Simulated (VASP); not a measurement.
Output of a VASP run:

OSZICAR:
```
       N       E                     dE             d eps       ncg     rms          rms(c)
DAV:   1     0.249037645157E+02    0.24904E+02   -0.35515E+03   560   0.785E+02
DAV:   2    -0.732071014407E+01   -0.32224E+02   -0.30617E+02   736   0.103E+02
DAV:   3    -0.834419061596E+01   -0.10235E+01   -0.10235E+01   648   0.253E+01
DAV:   4    -0.834712048250E+01   -0.29299E-02   -0.29299E-02   896   0.162E+00
DAV:   5    -0.834712373689E+01   -0.32544E-05   -0.32544E-05   712   0.410E-02    0.306E+00
DAV:   6    -0.811400369249E+01    0.23312E+00   -0.45580E-01   592   0.321E+00    0.196E+00
DAV:   7    -0.806966732159E+01    0.44336E-01   -0.20322E-01   696   0.224E+00    0.905E-01
DAV:   8    -0.806782435729E+01    0.18430E-02   -0.61417E-03   624   0.554E-01    0.189E-01
DAV:   9    -0.806780274932E+01    0.21608E-04   -0.88390E-05   768   0.751E-02    0.112E-01
DAV:  10    -0.806780262506E+01    0.12426E-06   -0.73460E-05   696   0.450E-02    0.223E-02
DAV:  11    -0.806780106333E+01    0.15617E-05   -0.68850E-06   664   0.143E-02    0.545E-03
DAV:  12    -0.806780111346E+01   -0.50137E-07   -0.24064E-07   352   0.350E-03
   1 F= -.68874336E+01 E0= -.68874336E+01  d E =-.688743E+01
```

**OUTCAR**
```
------------------------ aborting loop because EDIFF is reached ----------------------------------------
  FORCE on cell =-STRESS in cart. coord.  units (eV):
  Direction    XX          YY          ZZ          XY          YZ          ZX
  --------------------------------------------------------------------------------------
  Total        1.1808309      1.1808309      1.1808309     -0.0000000     -0.0000000      0.0000000
  in kB       50.0196268     50.0196268     50.0196268     -0.0000000     -0.0000000      0.0000000
  external PRESSURE =       0.0196268 kB  Pullay stress =      50.0000000 kB
  volume of cell :       37.82
      direct lattice vectors                 reciprocal lattice vectors
     0.000000000  2.664255971  2.664255971    -0.187669655  0.187669655  0.187669655
     2.664255971  0.000000000  2.664255971     0.187669655 -0.187669655  0.187669655
     2.664255971  2.664255971  0.000000000     0.187669655  0.187669655 -0.187669655
 POSITION                                       TOTAL-FORCE (eV/Angst)
 -----------------------------------------------------------------------------------
      0.00000      0.00000      0.00000         0.000000      0.000000      0.000000
      2.66426      2.66426      2.66426        -0.000000     -0.000000     -0.000000
 -----------------------------------------------------------------------------------
    total drift:                                0.000000      0.000000      0.000000
  FREE ENERGIE OF THE ION-ELECTRON SYSTEM (eV)
  ---------------------------------------------------
  free  energy   TOTEN  =        -8.0678011135 eV

  energy  without entropy=       -8.0678011135  energy(sigma->0) =       -8.06780111
  enthalpy is  TOTEN    =        -6.8874335658 eV   P V=        1.1803675477

 reached required accuracy - stopping structural energy minimisation
```
(Selected blocks of OUTCAR.)

File POSCAR:
```
MgSe
1
    0.0000000000     2.6642559707     2.6642559707
    2.6642559707    -0.0000000000     2.6642559707
    2.6642559707     2.6642559707     0.0000000000
Mg Se
1 1
Direct
  0.0000000000   0.0000000000   0.0000000000
  0.5000000000   0.5000000000   0.5000000000
```

Reconstruct the remaining input files.

Several could match; the one computed here: the input of the run itself, PBEsol GGA, plane waves, VASP's PBE PAW potentials (set 64).

File KPOINTS:
```
Automatic mesh
0
Gamma
9 9 9
0 0 0
```

**INCAR**
```
ALGO  =  Normal
EDIFF  =  1E-6
EDIFFG  =  -0.02
ENCUT  =  500
GGA  =  PS
IBRION  =  2
ISIF  =  3
ISMEAR  =  0
LASPH  =  .TRUE.
LCHARG  =  .FALSE.
LMAXMIX  =  4
LREAL  =  .FALSE.
LWAVE  =  .FALSE.
NELM  =  100
NSW  =  40
PREC  =  Accurate
PSTRESS  =  50
SIGMA  =  0.05
SYSTEM  =  MgSe
```

POTCAR, in this order: Mg Se (PBE.64 set). Program: vasp_std.

The structure was generated: MgSe was put into the rock salt type (Fm-3m), which need not be its known phase. It was relaxed first under an external pressure of 5 GPa.
